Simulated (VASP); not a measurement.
SnI₂ in VASP 6.6.1, single-point calculation

INCAR

```
GGA = PS
ALGO = Fast
SIGMA = 0.01
ISIF = 2
ISMEAR = 0
ENCUT = 520
NSW = 0
PREC = Accurate
IBRION = -1
NELM = 89
NBANDS = 21
LASPH = .FALSE.
LCHARG = .FALSE.
LREAL = .FALSE.
EDIFF = 1E-7
LWAVE = .FALSE.
```

KPOINTS

```
KPOINTS created by Atomic Simulation Environment
0
Gamma
6 6 6
0 0 0
```

POSCAR

```
Sn I
 1.0000000000000000
    -0.0000000000000000    3.9144020073638610    3.9144020073638610
     3.9144020073638610   -0.0000000000000000    3.9144020073638610
     3.9144020073638610    3.9144020073638610   -0.0000000000000000
 Sn  I
   1   2
Cartesian
 -0.0000000000000000  0.0000000000000000  0.0000000000000000
  1.9572010036819305  1.9572010036819305  1.9572010036819305
  5.8716030110457913  5.8716030110457913  5.8716030110457913
```

The recommended PBE PAW datasets give the neutral cell 28 valence electrons.

Command

```
mpirun -np 1 vasp_std
```

OSZICAR

```
N       E                     dE             d eps       ncg     rms          rms(c)
DAV:   1     0.205869007100E+03    0.20587E+03   -0.12082E+04   672   0.131E+03
DAV:   2     0.157786192760E+02   -0.19009E+03   -0.18208E+03   722   0.331E+02
DAV:   3    -0.810223844582E+01   -0.23881E+02   -0.23332E+02   827   0.107E+02
DAV:   4    -0.907681580913E+01   -0.97458E+00   -0.97342E+00   796   0.229E+01
DAV:   5    -0.911404513890E+01   -0.37229E-01   -0.37228E-01   915   0.474E+00    0.400E+00
RMM:   6    -0.886210948306E+01    0.25194E+00   -0.27094E-01   807   0.299E+00    0.243E+00
RMM:   7    -0.884518367695E+01    0.16926E-01   -0.14098E-01   779   0.142E+00    0.966E-01
RMM:   8    -0.884503526794E+01    0.14841E-03   -0.21419E-02   864   0.140E+00    0.141E-01
RMM:   9    -0.884382739432E+01    0.12079E-02   -0.56596E-03   901   0.534E-01    0.483E-02
RMM:  10    -0.884385678308E+01   -0.29389E-04   -0.89968E-04  1012   0.274E-01    0.365E-02
RMM:  11    -0.884390371172E+01   -0.46929E-04   -0.23693E-04   987   0.122E-01    0.111E-02
RMM:  12    -0.884390642775E+01   -0.27160E-05   -0.70264E-05  1028   0.787E-02    0.564E-03
RMM:  13    -0.884390975458E+01   -0.33268E-05   -0.17771E-05   923   0.321E-02    0.297E-03
RMM:  14    -0.884391019927E+01   -0.44468E-06   -0.33930E-06  1027   0.131E-02    0.128E-03
RMM:  15    -0.884391046483E+01   -0.26556E-06   -0.60402E-07   706   0.567E-03    0.562E-04
RMM:  16    -0.884391045583E+01    0.89976E-08   -0.15504E-07   595   0.324E-03
   1 F= -.88439105E+01 E0= -.88439105E+01  d E =-.244011E-12
```

From OUTCAR

```
k-points           NKPTS =     16   k-points in BZ     NKDIM =     16   number of bands    NBANDS=     21

   NELECT =      28.0000    total number of electrons

   dimension x,y,z NGX =    42 NGY =   42 NGZ =   42
   dimension x,y,z NGXF=    84 NGYF=   84 NGZF=   84

  energy-cutoff  :      520.00
  volume of cell :      119.96
      direct lattice vectors                 reciprocal lattice vectors
     0.000000000  3.914402007  3.914402007    -0.127733431  0.127733431  0.127733431
     3.914402007  0.000000000  3.914402007     0.127733431 -0.127733431  0.127733431
     3.914402007  3.914402007  0.000000000     0.127733431  0.127733431 -0.127733431

 k-points in reciprocal lattice and weights: KPOINTS created by Atomic Simulation Env
   0.00000000  0.00000000  0.00000000       0.005
   0.16666667  0.00000000  0.00000000       0.037
   0.33333333  0.00000000  0.00000000       0.037
   0.50000000  0.00000000  0.00000000       0.019
   0.16666667  0.16666667  0.00000000       0.028
   0.33333333  0.16666667  0.00000000       0.111
   0.50000000  0.16666667  0.00000000       0.111
  -0.33333333  0.16666667  0.00000000       0.111
   ...

 E-fermi :   3.2352

 k-point     1 :       0.0000    0.0000    0.0000
  band No.  band energies     occupation
      1     -18.0413      2.00000
      2     -18.0413      2.00000
      3     -18.0392      2.00000
      4     -18.0392      2.00000
      5     -18.0392      2.00000
      6      -9.2705      2.00000
      7      -7.9705      2.00000
      8      -1.9899      2.00000
      9       0.8091      2.00000
     10       0.8091      2.00000
     11       0.8091      2.00000
     12       1.8573      2.00000
     13       1.8573      2.00000
     14       1.8573      2.00000
     15       4.8864      0.00000
     16       4.8864      0.00000
     17       4.8864      0.00000
     18       8.6998      0.00000
     19       8.6998      0.00000
     20       8.9923      0.00000
     21      13.1790      0.00000

 k-point     2 :       0.1667    0.0000    0.0000
  band No.  band energies     occupation
      1     -18.0413      2.00000
      2     -18.0413      2.00000
      3     -18.0394      2.00000
      4     -18.0390      2.00000
      5     -18.0390      2.00000
      6      -9.1773      2.00000
      7      -8.0446      2.00000
      8      -2.3024      2.00000
      9       0.6541      2.00000
     10       0.7713      2.00000
     11       0.7713      2.00000
     12       1.7596      2.00000
     13       1.7596      2.00000
     14       2.4338      2.00000
     15       5.0316      0.00000
     16       5.1064      0.00000
     17       5.1064      0.00000
     18       9.1307      0.00000
     19       9.1307      0.00000
     20       9.6139      0.00000
     21      11.8888      0.00000

 ...

  Total       -1.0950028     -1.0950028     -1.0950028      0.0000000      0.0000000     -0.0000000
  in kB      -14.6251233    -14.6251233    -14.6251233      0.0000000      0.0000000     -0.0000000
  external PRESSURE =     -14.6251233 kB  Pullay stress =       0.0000000 kB

 POSITION                                       TOTAL-FORCE (eV/Angst)
 -----------------------------------------------------------------------------------
      0.00000      0.00000      0.00000         0.000000     -0.000000      0.000000
      1.95720      1.95720      1.95720        -0.000000     -0.000000     -0.000000
      5.87160      5.87160      5.87160         0.000000      0.000000      0.000000
 -----------------------------------------------------------------------------------
    total drift:                               -0.000000      0.000000      0.000000

  FREE ENERGIE OF THE ION-ELECTRON SYSTEM (eV)
  ---------------------------------------------------
  free  energy   TOTEN  =        -8.8439104558 eV

  energy  without entropy=       -8.8439104558  energy(sigma->0) =       -8.84391046
```

It converged. Results: gap between bands v and c on the k mesh 1.42 eV; least direct gap on the k mesh 1.64 eV; pressure -1.5 GPa. Band v is the last that the valence electrons fill when counted band by band, and c is the next.

On sound settings PBEsol gives a gap of 1.42 eV on its mesh and a pressure of -1.5 GPa for the intended cell.

The run took about 53 s on one core of a shared host (Intel Xeon Platinum 8488C) and held 0.26 GiB at most.
